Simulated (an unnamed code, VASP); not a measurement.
# SnS2 in two plane-wave programs, part 3 of 3

Wanted: the spread between two codes on one cell, functional and k mesh. The cell is taken from a series of runs on this material, whose earlier steps may have relaxed, scaled, displaced or heated it; both programs get it as it stands.

VASP 6.6.1 and the unnamed code.

So far: VASP: zone-centre phonons, PBE, pair 1; the unnamed code: zone-centre phonons, PBE, pair 1; Differences; the unnamed code: zone-centre phonons, PBE, pair 2; VASP: zone-centre phonons, PBE, pair 2; Side by side.

## Step 8: VASP: zone-centre phonons, PBE, pair 3

Level of this step: PBE; plane waves and PAW (Sn_d, S) (VASP).

Second derivatives magnify differences that forces hide, and they need a tight electronic threshold.

INCAR reads:

```
SYSTEM = SnS2
PREC = Accurate
ENCUT = 500
EDIFF = 1E-08
NELM = 120
ISMEAR = 0
SIGMA = 0.01
LREAL = .FALSE.
ALGO = Normal
GGA = PE
NBANDS = 19
LORBIT = 11
LWAVE = .FALSE.
LCHARG = .FALSE.
ISIF = 2
IBRION = 8
LASPH = .TRUE.
GGA_COMPAT = .FALSE.
EFERMI = MIDGAP
NELMDL = -8
KPAR = 2
```

POSCAR reads:

```
SnS2
1.0
    3.7014757281      0.0000000000      0.0000000000
   -1.8507378641      3.1094048517      0.0000000000
    0.0000000000      0.0000000000     29.5040000000
Sn S
1 2
Direct
    0.0000000000      0.0000000000      0.3389370933
    0.3340922110      0.6681844219      0.3896942428
    0.6659077890      0.3318155781      0.2881799438
```

KPOINTS reads:

```
Automatic mesh
0
Gamma
9 9 1
0 0 0
```

The projector-augmented-wave data sets are Sn_d and S (PBE family, release 64).

Launch:

```sh
> mpirun -np 2 vasp_std
```

Numbers of over 12 decimals in the logs are rounded to 6 here.

Log:

```text
[... set-up lines as in an earlier step ...]
 entering main loop
       N       E                     dE             d eps       ncg     rms          rms(c)
DAV:   1     0.181296158982E+03    0.18130E+03   -0.10385E+04  1150   0.100E+03
DAV:   2     0.985021661212E+01   -0.17145E+03   -0.16629E+03  1258   0.222E+02
DAV:   3    -0.130933214512E+02   -0.22944E+02   -0.22760E+02  1255   0.925E+01
DAV:   4    -0.136946426012E+02   -0.60132E+00   -0.60032E+00  1386   0.181E+01
[...]
DAV:  27    -0.131893443624E+02   -0.11093E-06   -0.50310E-10  1075   0.120E-04    0.355E-05
DAV:  28    -0.131893444130E+02   -0.50610E-07   -0.10573E-10  1042   0.645E-05    0.226E-05
DAV:  29    -0.131893444204E+02   -0.74219E-08    0.23682E-10  1001   0.288E-05
   1 F= -.13189344E+02 E0= -.13189344E+02  d E =0.000000E+00
 Linear response reoptimize wavefunctions to high precision
DAV:   1    -0.131893444228E+02   -0.23379E-08    0.27280E-10   997   0.221E-05
DAV:   2    -0.131893444227E+02    0.52751E-10    0.27157E-10   759   0.846E-06
 Linear response DOF=           6
 Linear response progress:
[...]
RMM:  12    -0.101310247236E+00    0.11806E-07   -0.15323E-07  2068   0.384E-05    0.395E-06
RMM:  13    -0.101310268944E+00   -0.21709E-07   -0.18872E-07  1946   0.408E-05    0.619E-06
RMM:  14    -0.101310274026E+00   -0.50823E-08   -0.91245E-08  1917   0.302E-05    0.314E-06
 first order change of Fermi-energy  -0.19623E+00
 force on displaced ion       2 direction 2 :   0.000  -3.768  -0.265
 Linear response progress:
  Degree of freedom:   6/  6
       N       E                     dE             d eps       ncg     rms          rms(c)
RMM:   1    -0.144551768962E+00   -0.14455E+00    0.17955E-03  2206   0.197E+00
RMM:   2    -0.141222658038E+00    0.33291E-02   -0.34656E-03  1822   0.354E-01    0.187E-01
RMM:   3    -0.141041162065E+00    0.18150E-03   -0.38169E-04  1872   0.117E-01    0.756E-02
RMM:   4    -0.141032586029E+00    0.85760E-05   -0.95094E-05  1949   0.553E-02    0.359E-02
[...]
RMM:  15    -0.141037295607E+00   -0.12389E-06   -0.15601E-07  2098   0.826E-05    0.828E-06
RMM:  16    -0.141037346006E+00   -0.50399E-07    0.18929E-07  1939   0.614E-05    0.584E-06
RMM:  17    -0.141037337406E+00    0.86000E-08    0.61770E-08  1943   0.531E-05    0.239E-06
 first order change of Fermi-energy   0.13965E+00
 force on displaced ion       2 direction 3 :   0.000  -0.272 -10.244
 Linear response finished
```

Parts of OUTCAR (step 8):

```text
  Total        0.3585971      1.5751402     -0.0461433     -0.0000000     -0.0041526      0.0000000
  in kB        1.6919375      7.4318465     -0.2177139     -0.0000000     -0.0195929      0.0000000
  external PRESSURE =       2.9686900 kB  Pullay stress =       0.0000000 kB

 POSITION                                       TOTAL-FORCE (eV/Angst)
 -----------------------------------------------------------------------------------
      0.00000      0.00000     10.00000         0.000000     -0.000000     -0.000000
      0.00000      2.07766     11.49754         0.000000     -0.001431     -0.007385
      1.85074      1.03175      8.50246        -0.000000      0.001431      0.007385
 -----------------------------------------------------------------------------------
    total drift:                               -0.000000      0.000000      0.000075

[... 1 part as in an earlier step ...]

[... 1 further part left out ...]
```

## Step 9: unnamed code: zone-centre phonons, PBE, pair 3

The same cell, functional and mesh now go to the unnamed code, which takes its cutoff from its data sets.

The cell is taken from a series of runs on this material, whose earlier steps may have relaxed, scaled, displaced or heated it; both programs get it as it stands.

input.yaml reads:

```yaml
crystal:
  lattice:
    - [3.7014757281, 0.0, 0.0]
    - [-1.8507378641, 3.1094048517, 0.0]
    - [0.0, 0.0, 29.504]
  atoms:
    - { symbol: Sn, position: [0.0, 0.0, 0.3389370933] }
    - { symbol: S, position: [0.3340922109, 0.6681844219, 0.3896942428] }
    - { symbol: S, position: [0.6659077891, 0.3318155781, 0.2881799438] }
  periodic: [true, true, false]
kpoints:
  mp_grid: { grid: [9, 9, 1] }
hamiltonian:
  xc: pbe
  pseudopotentials: { kind: paw, paw: { folder: soft_1 } }
scf:
  occupations: { method: fixed }
output:
  eigenvalues: true
phonons:
  method: dfpt
```

Launch:

```sh
> dft run input.yaml --threads 4 --pin off --max-ram 16384MiB --backend cpu --events-out ev --progress --plain --runs-dir out
```

Log:

```text
[...]
Crystal: 3 atoms, lattice volume = 339.573 Å³
Basis set: ecut = 420 eV, 6579 PW (Γ), exchange–correlation on 50×50×400 points (8 copies of the dense FFT grid, shifted against one another)
Bands: 17, of which v1, the nominal top of the filled ones, is band 13 counted from 1 (12 counted from 0)
Symmetry: 4 space group operations
[...]
k-point 2: bands = [... 9 lower, -8.2308, -8.2206, -7.4678, -6.8529, -4.0173, -1.9655, -0.5398, -0.5143]
  k-point 24: bands = [... 9 lower, -9.7283, -8.7409, -7.8234, -7.0437, -3.8946, -1.1086, -0.4022, 0.2231]
[...]
ASR residual: 4.186e-4 → 0.000e0 eV/Å²; symmetrization residual: 8.053e-6 eV/Å²
[...]
ASR residual per site (eV/Å²): 4.19e-4 6.03e-5 5.78e-5
  Γ frequencies (cm⁻¹): 0.00 0.00 0.00 186.01 191.43 192.36 207.31 303.75 353.98
[...]
[key lines of the parts left out:]
SCF converged after 11 iterations
Free energy (F): -7829.530943 eV
Fermi energy:    -6.672664 eV
```

Run time: 35 s. Hardware: 4 threads of Arm Neoverse V2, shared host; peak memory 0.96 GiB.

## Step 10: Side by side

The two programs side by side:

```tsv
quantity	unnamed code	VASP	difference
optical mode 1 (cm⁻¹)	186.0	184.7	+0.71 %
optical mode 2 (cm⁻¹)	191.4	190.3	+0.60 %
optical mode 3 (cm⁻¹)	192.4	191.3	+0.53 %
optical mode 4 (cm⁻¹)	207.3	205.5	+0.89 %
optical mode 5 (cm⁻¹)	303.8	304.0	-0.08 %
optical mode 6 (cm⁻¹)	354.0	354.6	-0.17 %
```

Modes are paired by rising frequency, not by their patterns, so a pair may set unlike modes beside each other; they are those without the splitting of longitudinal modes. Where the cell holds vacuum, a pressure given here is an average over it and none of the material.

## Step 11: What came out

```
r.m.s. difference of the optical zone-centre modes, each program's sorted by frequency (zone-centre phonons, PBE, pair 1) : 1.3 cm⁻¹
difference in optical mode 3 to 4 (zone-centre phonons, PBE, pair 1)                                                      : +1.0 %
r.m.s. difference of the optical zone-centre modes, each program's sorted by frequency (zone-centre phonons, PBE, pair 2) : 1.1 cm⁻¹
difference in optical mode 4 (zone-centre phonons, PBE, pair 2)                                                           : +0.8 %
r.m.s. difference of the optical zone-centre modes, each program's sorted by frequency (zone-centre phonons, PBE, pair 3) : 1.1 cm⁻¹
difference in optical mode 4 (zone-centre phonons, PBE, pair 3)                                                           : +0.9 %
```

What this shows: The r.m.s. difference of the optical zone-centre modes, each program's sorted by frequency is 1.3 cm⁻¹ (zone-centre phonons, PBE, pair 1). Among the rows given in per cent, the largest difference of the zone-centre phonons, PBE, pair 1 pair is in optical mode 3 to 4, +1.0 %. Among the rows given in per cent, the largest difference of the zone-centre phonons, PBE, pair 2 pair is in optical mode 4, +0.8 %. Among the rows given in per cent, the largest difference of the zone-centre phonons, PBE, pair 3 pair is in optical mode 4, +0.9 %. 1 further pair of this series is not shown here. Such differences can come from data sets, numerical settings and the points named under the comparisons, not from the functional's error against experiment.

[Lines on the potential files, build, host, timing and source positions are cut from VASP's logs without a mark.]

[Logs are printed without paths, hosts, clocks, repeated set-up lines and the standing remarks that a program may print on its own settings, such as how far it seeks lower states.]

[Hosts, paths, dates, database ids (printed as entryN), source tags and the programs' standing remarks are cut or masked in the printed files.]

[VASP runs that did not converge can be left out without a line of their own.]
